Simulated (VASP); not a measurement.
Level of theory: r2SCAN meta-GGA, VASP's PBE PAW potentials (set 64) (plane waves; VASP).

The input files of a VASP run:

### INCAR
```
SYSTEM = CaB6
PREC = Accurate
ENCUT = 520
EDIFF = 1E-6
NELM = 100
ALGO = Normal
LREAL = .FALSE.
LASPH = .TRUE.
ISMEAR = 0
SIGMA = 0.05
METAGGA = R2SCAN
LMIXTAU = .TRUE.
LWAVE = .FALSE.
LCHARG = .FALSE.
IBRION = 2
ISIF = 3
NSW = 60
EDIFFG = -0.02
```

POSCAR:
```
CaB6
1
    4.1264102209     0.0000000000     0.0000000000
    0.0000000000     4.1264102209     0.0000000000
   -0.0000000000     0.0000000000     4.1264102209
Ca B
1 6
Direct
  0.0000000000   0.0000000000   0.0000000000
  0.7990154122   0.5000000000   0.5000000000
  0.5000000000   0.2009845878   0.5000000000
  0.5000000000   0.7990154122   0.5000000000
  0.2009845878   0.5000000000   0.5000000000
  0.5000000000   0.5000000000   0.7990154122
  0.5000000000   0.5000000000   0.2009845878
```

KPOINTS:
```
Automatic
0
gamma
5 5 5
```

POTCAR, in this order: Ca_sv B (PBE.64 set). Program: vasp_std.

Output

OSZICAR:
```
       N       E                     dE             d eps       ncg     rms          rms(c)
DAV:   1     0.160434334337E+03    0.16043E+03   -0.14060E+04   360   0.151E+03
DAV:   2    -0.565612583779E+02   -0.21700E+03   -0.21324E+03   490   0.346E+02
DAV:   3    -0.631141095466E+02   -0.65529E+01   -0.65091E+01   504   0.629E+01
DAV:   4    -0.633979245280E+02   -0.28381E+00   -0.28346E+00   622   0.928E+00
DAV:   5    -0.633996393663E+02   -0.17148E-02   -0.17136E-02   496   0.906E-01    0.102E+01
DAV:   6    -0.551848425801E+02    0.82148E+01   -0.81179E+00   484   0.221E+01    0.566E+00
DAV:   7    -0.539219562721E+02    0.12629E+01   -0.29416E+00   504   0.111E+01    0.144E+00
DAV:   8    -0.558858026669E+02   -0.19638E+01   -0.17341E+00   458   0.939E+00    0.998E-01
DAV:   9    -0.541658279989E+02    0.17200E+01   -0.58014E-01   500   0.600E+00    0.491E-01
DAV:  10    -0.541960235533E+02   -0.30196E-01   -0.10511E-01   486   0.283E+00    0.268E-01
DAV:  11    -0.543626555955E+02   -0.16663E+00   -0.40543E-02   408   0.218E+00    0.168E-01
DAV:  12    -0.544091053477E+02   -0.46450E-01   -0.28654E-02   420   0.167E+00    0.637E-02
DAV:  13    -0.544077139212E+02    0.13914E-02   -0.60655E-03   536   0.814E-01    0.552E-02
DAV:  14    -0.544099170576E+02   -0.22031E-02   -0.18993E-03   494   0.434E-01    0.380E-02
DAV:  15    -0.544099370845E+02   -0.20027E-04   -0.13785E-04   490   0.112E-01    0.214E-02
DAV:  16    -0.544098086216E+02    0.12846E-03   -0.15830E-04   512   0.128E-01    0.230E-02
DAV:  17    -0.544099405226E+02   -0.13190E-03   -0.14489E-04   504   0.114E-01    0.974E-03
DAV:  18    -0.544099424865E+02   -0.19639E-05   -0.78906E-06   526   0.265E-02    0.427E-03
DAV:  19    -0.544099405401E+02    0.19464E-05   -0.12775E-06   380   0.122E-02    0.194E-03
DAV:  20    -0.544099420687E+02   -0.15286E-05   -0.88052E-07   264   0.946E-03    0.964E-04
DAV:  21    -0.544099421838E+02   -0.11513E-06   -0.27339E-07   252   0.441E-03
   1 F= -.54409942E+02 E0= -.54409075E+02  d E =-.544099E+02
       N       E                     dE             d eps       ncg     rms          rms(c)
DAV:   1    -0.544228752759E+02   -0.12933E-01   -0.14260E+00   368   0.951E+00    0.625E-01
DAV:   2    -0.544122990693E+02    0.10576E-01   -0.52636E-02   448   0.192E+00    0.337E-01
DAV:   3    -0.544077315648E+02    0.45675E-02   -0.22061E-02   438   0.108E+00    0.511E-02
DAV:   4    -0.544080372335E+02   -0.30567E-03   -0.52812E-03   396   0.561E-01    0.405E-02
DAV:   5    -0.544090449263E+02   -0.10077E-02   -0.82541E-04   468   0.218E-01    0.216E-02
DAV:   6    -0.544090331155E+02    0.11811E-04   -0.65236E-05   644   0.489E-02    0.152E-02
DAV:   7    -0.544090486182E+02   -0.15503E-04   -0.96070E-05   494   0.775E-02    0.709E-03
DAV:   8    -0.544090540789E+02   -0.54607E-05   -0.20432E-05   596   0.435E-02    0.195E-03
DAV:   9    -0.544090558114E+02   -0.17325E-05   -0.13076E-06   314   0.108E-02    0.121E-03
DAV:  10    -0.544090567106E+02   -0.89920E-06   -0.10672E-06   222   0.852E-03
   2 F= -.54409057E+02 E0= -.54409055E+02  d E =0.885473E-03
       N       E                     dE             d eps       ncg     rms          rms(c)
DAV:   1    -0.544184734052E+02   -0.94176E-02   -0.37648E-01   370   0.487E+00    0.323E-01
DAV:   2    -0.544157029801E+02    0.27704E-02   -0.13560E-02   400   0.987E-01    0.170E-01
DAV:   3    -0.544145994577E+02    0.11035E-02   -0.50330E-03   480   0.534E-01    0.243E-02
DAV:   4    -0.544146020580E+02   -0.26003E-05   -0.13315E-03   390   0.283E-01    0.208E-02
DAV:   5    -0.544149213545E+02   -0.31930E-03   -0.26688E-04   406   0.126E-01    0.109E-02
DAV:   6    -0.544149269986E+02   -0.56441E-05   -0.21295E-05   658   0.271E-02    0.817E-03
DAV:   7    -0.544149381918E+02   -0.11193E-04   -0.28383E-05   496   0.413E-02    0.461E-03
DAV:   8    -0.544149411385E+02   -0.29467E-05   -0.77001E-06   488   0.262E-02    0.811E-04
DAV:   9    -0.544149416395E+02   -0.50106E-06   -0.53832E-07   216   0.728E-03
   3 F= -.54414942E+02 E0= -.54414823E+02  d E =-.499946E-02
       N       E                     dE             d eps       ncg     rms          rms(c)
DAV:   1    -0.544190922512E+02   -0.41511E-02   -0.15989E-01   456   0.382E+00    0.371E-01
DAV:   2    -0.544160648734E+02    0.30274E-02   -0.91911E-03   472   0.851E-01    0.206E-01
DAV:   3    -0.544148836942E+02    0.11812E-02   -0.49712E-03   600   0.566E-01    0.443E-02
DAV:   4    -0.544151978872E+02   -0.31419E-03   -0.37420E-04   460   0.185E-01    0.236E-02
DAV:   5    -0.544151110353E+02    0.86852E-04   -0.89789E-05   496   0.730E-02    0.387E-02
DAV:   6    -0.544151633642E+02   -0.52329E-04   -0.68962E-04   500   0.190E-01    0.119E-02
DAV:   7    -0.544152114205E+02   -0.48056E-04   -0.42373E-05   462   0.533E-02    0.346E-03
DAV:   8    -0.544152164597E+02   -0.50393E-05   -0.93220E-06   570   0.208E-02    0.191E-03
DAV:   9    -0.544152157475E+02    0.71218E-06   -0.26434E-07   220   0.523E-03
   4 F= -.54415216E+02 E0= -.54415063E+02  d E =-.274108E-03
       N       E                     dE             d eps       ncg     rms          rms(c)
DAV:   1    -0.544165320635E+02   -0.13156E-02   -0.32597E-02   448   0.172E+00    0.168E-01
DAV:   2    -0.544159135984E+02    0.61847E-03   -0.18830E-03   464   0.387E-01    0.927E-02
DAV:   3    -0.544156689974E+02    0.24460E-03   -0.98547E-04   602   0.255E-01    0.191E-02
DAV:   4    -0.544157416063E+02   -0.72609E-04   -0.78380E-05   460   0.844E-02    0.104E-02
DAV:   5    -0.544157195034E+02    0.22103E-04   -0.17269E-05   488   0.322E-02    0.168E-02
DAV:   6    -0.544157514098E+02   -0.31906E-04   -0.13689E-04   502   0.843E-02    0.511E-03
DAV:   7    -0.544157591049E+02   -0.76951E-05   -0.81389E-06   464   0.232E-02    0.158E-03
DAV:   8    -0.544157594773E+02   -0.37242E-06   -0.16756E-06   338   0.959E-03
   5 F= -.54415759E+02 E0= -.54415623E+02  d E =-.817838E-03
```

### OUTCAR
```
------------------------ aborting loop because EDIFF is reached ----------------------------------------
  FORCE on cell =-STRESS in cart. coord.  units (eV):
  Direction    XX          YY          ZZ          XY          YZ          ZX
  --------------------------------------------------------------------------------------
  Total        0.0042188      0.0042188      0.0042188     -0.0000000     -0.0000000      0.0000000
  in kB        0.0952537      0.0952537      0.0952537     -0.0000000     -0.0000000      0.0000000
  external PRESSURE =       0.0952537 kB  Pullay stress =       0.0000000 kB
  volume of cell :       70.96
      direct lattice vectors                 reciprocal lattice vectors
     4.140049866 -0.000000000  0.000000000     0.241542984  0.000000000 -0.000000000
    -0.000000000  4.140049866 -0.000000000     0.000000000  0.241542984  0.000000000
     0.000000000 -0.000000000  4.140049866    -0.000000000  0.000000000  0.241542984
 POSITION                                       TOTAL-FORCE (eV/Angst)
 -----------------------------------------------------------------------------------
      0.00000     -0.00000      0.00000        -0.000000      0.000000     -0.000000
      3.30345      2.07002      2.07002        -0.000818      0.000000     -0.000000
      2.07002      0.83660      2.07002        -0.000000      0.000818     -0.000000
      2.07002      3.30345      2.07002         0.000000     -0.000818     -0.000000
      0.83660      2.07002      2.07002         0.000818     -0.000000     -0.000000
      2.07002      2.07002      3.30345        -0.000000      0.000000     -0.000818
      2.07002      2.07002      0.83660         0.000000     -0.000000      0.000818
 -----------------------------------------------------------------------------------
    total drift:                                0.000000     -0.000000     -0.000000
  FREE ENERGIE OF THE ION-ELECTRON SYSTEM (eV)
  ---------------------------------------------------
  free  energy   TOTEN  =       -54.4157594773 eV

  energy  without entropy=      -54.4154862768  energy(sigma->0) =      -54.41562288

 reached required accuracy - stopping structural energy minimisation
```
(Selected blocks of OUTCAR.)

File CONTCAR:
```
CaB6
   1.00000000000000
     4.1400498659278098   -0.0000000000000000    0.0000000000000000
    -0.0000000000000000    4.1400498659278098   -0.0000000000000000
     0.0000000000000000   -0.0000000000000000    4.1400498659278098
  Ca              B
     1     6
Direct
     0.0000000000000000    0.0000000000000000    0.0000000000000000
     0.7979249163228743    0.5000000000000000    0.5000000000000000
     0.5000000000000000    0.2020750836771256    0.5000000000000000
     0.5000000000000000    0.7979249163228743    0.5000000000000000
     0.2020750836771256    0.5000000000000000    0.5000000000000000
     0.5000000000000000    0.5000000000000000    0.7979249163228743
     0.5000000000000000    0.5000000000000000    0.2020750836771256
```

File OUTCAR:
```
 val. band max:        4.7251286334   @ k =   0.4000   0.0000   0.0000

 cond. band min:       4.8765816055   @ k =   0.4000   0.0000   0.0000


 Fermi energy:         4.8008551191

 k-point     1 :       0.0000    0.0000    0.0000
  band No.  band energies     occupation
      1     -38.2640      2.00000
      2     -18.3692      2.00000
      3     -18.3692      2.00000
      4     -18.3692      2.00000
      5     -10.7287      2.00000
      6      -2.5880      2.00000
      7      -2.3541      2.00000
      8      -2.3541      2.00000
      9      -2.3541      2.00000
     10      -1.0202      2.00000
     11      -1.0202      2.00000
     12       4.3710      2.00000
     13       4.3710      2.00000
     14       4.3710      2.00000
     15       7.6950      0.00000
     16       7.6950      0.00000
     17       7.6950      0.00000
     18       8.3791      0.00000

 k-point     2 :       0.2000    0.0000    0.0000
  band No.  band energies     occupation
      1     -38.2632      2.00000
      2     -18.3900      2.00000
      3     -18.3668      2.00000
      4     -18.3668      2.00000
      5     -10.5965      2.00000
      6      -4.0870      2.00000
      7      -2.2222      2.00000
      8      -2.2222      2.00000
      9      -2.0217      2.00000
     10      -0.8991      2.00000
     11       0.5971      2.00000
     12       3.4050      2.00000
     13       3.4050      2.00000
     14       4.4951      2.00000
     15       6.0761      0.00000
     16       8.4963      0.00000
     17       8.4963      0.00000
     18       8.6493      0.00000

 k-point     3 :       0.4000    0.0000    0.0000
  band No.  band energies     occupation
      1     -38.2619      2.00000
      2     -18.4233      2.00000
      3     -18.3629      2.00000
      4     -18.3629      2.00000
      5     -10.3522      2.00000
      6      -5.2459      2.00000
      7      -1.9681      2.00000
      8      -1.9681      2.00000
      9      -1.8683      2.00000
...
```

The compound is CaB6 in the cab6 structure. This run relaxes it. Symmetry was kept, so distortions that lower it aren't found. The start is the result of an earlier pass. The 5×5×5 mesh has no point at X (0.5, 0, 0), at or near which CaB6 has its band edges, so the 0.15 eV between the printed band edges belongs to this mesh and isn't the crystal's gap.
